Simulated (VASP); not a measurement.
Method: PBEsol GGA, VASP's PBE PAW potentials (set 64) (plane waves; VASP 6.6.1).

VASP input:

**INCAR**
```
ALGO = Normal
EDIFF = 1E-6
EDIFFG = -0.01
ENCUT = 520
GGA = PS
IBRION = 2
ISIF = 3
ISMEAR = 0
LASPH = .TRUE.
LCHARG = .FALSE.
LMAXMIX = 4
LREAL = .FALSE.
LWAVE = .FALSE.
NELM = 100
NSW = 60
PREC = Accurate
SIGMA = 0.05
SYSTEM = TlBr
```

### POSCAR
```
TlBr
1.0
  3.9900000000   0.0000000000   0.0000000000
  0.0000000000   3.9900000000   0.0000000000
  0.0000000000   0.0000000000   3.9900000000
Tl Br
1 1
Cartesian
  0.0000000000   0.0000000000   0.0000000000
  1.9950000000   1.9950000000   1.9950000000
```

KPOINTS:
```
Automatic mesh
0
Gamma
6 6 6
0 0 0
```

POTCAR, in this order: Tl_d Br (PBE.64 set). Program: vasp_std.

The run wrote:

### OSZICAR
```
       N       E                     dE             d eps       ncg     rms          rms(c)
DAV:   1     0.923051992693E+02    0.92305E+02   -0.98291E+03   600   0.123E+03
DAV:   2    -0.214518458346E+01   -0.94450E+02   -0.92184E+02   668   0.241E+02
DAV:   3    -0.623264560744E+01   -0.40875E+01   -0.40771E+01   620   0.434E+01
DAV:   4    -0.625802709664E+01   -0.25381E-01   -0.25378E-01   662   0.407E+00
DAV:   5    -0.625821628826E+01   -0.18919E-03   -0.18919E-03   644   0.365E-01    0.281E+00
DAV:   6    -0.603927233104E+01    0.21894E+00   -0.39312E-01   628   0.362E+00    0.159E+00
DAV:   7    -0.601645136221E+01    0.22821E-01   -0.11661E-01   578   0.172E+00    0.850E-01
DAV:   8    -0.601588773019E+01    0.56363E-03   -0.14487E-02   608   0.898E-01    0.145E-01
DAV:   9    -0.601569132816E+01    0.19640E-03   -0.12172E-03   646   0.211E-01    0.659E-02
DAV:  10    -0.601576901310E+01   -0.77685E-04   -0.18434E-04   590   0.814E-02    0.177E-02
DAV:  11    -0.601576504292E+01    0.39702E-05   -0.18551E-05   614   0.312E-02    0.479E-03
DAV:  12    -0.601576542326E+01   -0.38034E-06   -0.15348E-06   538   0.901E-03
   1 F= -.60157654E+01 E0= -.60157654E+01  d E =-.601577E+01
       N       E                     dE             d eps       ncg     rms          rms(c)
DAV:   1    -0.631775378183E+01   -0.30199E+00   -0.54605E+00   560   0.196E+01    0.296E+00
DAV:   2    -0.606598381257E+01    0.25177E+00   -0.52463E-01   560   0.584E+00    0.967E-01
DAV:   3    -0.603068799747E+01    0.35296E-01   -0.13616E-01   560   0.299E+00    0.655E-01
DAV:   4    -0.603003877601E+01    0.64922E-03   -0.30299E-03   566   0.424E-01    0.837E-02
DAV:   5    -0.602998156216E+01    0.57214E-04   -0.45215E-04   590   0.167E-01    0.501E-02
DAV:   6    -0.602998278681E+01   -0.12246E-05   -0.17481E-05   584   0.338E-02    0.119E-02
DAV:   7    -0.602998246639E+01    0.32042E-06   -0.68016E-07   298   0.572E-03
   2 F= -.60299825E+01 E0= -.60299825E+01  d E =-.142170E-01
       N       E                     dE             d eps       ncg     rms          rms(c)
DAV:   1    -0.608630050559E+01   -0.56318E-01   -0.10439E+00   560   0.864E+00    0.131E+00
DAV:   2    -0.603875920592E+01    0.47541E-01   -0.96051E-02   560   0.250E+00    0.429E-01
DAV:   3    -0.603184741078E+01    0.69118E-02   -0.26229E-02   560   0.132E+00    0.306E-01
DAV:   4    -0.603173328418E+01    0.11413E-03   -0.60063E-04   566   0.189E-01    0.321E-02
DAV:   5    -0.603171666262E+01    0.16622E-04   -0.12711E-04   590   0.891E-02    0.203E-02
DAV:   6    -0.603171600802E+01    0.65460E-06   -0.43646E-06   572   0.180E-02
   3 F= -.60317160E+01 E0= -.60317160E+01  d E =-.159506E-01
```

**OUTCAR**
```
------------------------ aborting loop because EDIFF is reached ----------------------------------------
  FORCE on cell =-STRESS in cart. coord.  units (eV):
  Direction    XX          YY          ZZ          XY          YZ          ZX
  --------------------------------------------------------------------------------------
  Total       -0.0126233     -0.0126233     -0.0126233     -0.0000000      0.0000000      0.0000000
  in kB       -0.3367796     -0.3367796     -0.3367796     -0.0000000      0.0000000      0.0000000
  external PRESSURE =      -0.3367796 kB  Pullay stress =       0.0000000 kB
  volume of cell :       60.05
      direct lattice vectors                 reciprocal lattice vectors
     3.916027330  0.000000000  0.000000000     0.255360833 -0.000000000 -0.000000000
     0.000000000  3.916027330 -0.000000000    -0.000000000  0.255360833  0.000000000
     0.000000000 -0.000000000  3.916027330    -0.000000000  0.000000000  0.255360833
  FREE ENERGIE OF THE ION-ELECTRON SYSTEM (eV)
  ---------------------------------------------------
  free  energy   TOTEN  =        -6.0317160080 eV

  energy  without entropy=       -6.0317160080  energy(sigma->0) =       -6.03171601

 reached required accuracy - stopping structural energy minimisation
```
(Selected blocks of OUTCAR.)

### CONTCAR
```
TlBr
   1.00000000000000
     3.9160273299072696    0.0000000000000000    0.0000000000000000
     0.0000000000000000    3.9160273299072696   -0.0000000000000000
     0.0000000000000000   -0.0000000000000000    3.9160273299072696
  Tl              Br
     1     1
Direct
     0.0000000000000000    0.0000000000000000    0.0000000000000000
     0.5000000000000000    0.5000000000000000    0.5000000000000000
```

Energy and stress use the plane-wave basis of the starting cell.

The compound is TlBr in the CsCl type structure. This run relaxes it. Symmetry was kept, so distortions that lower it aren't found.
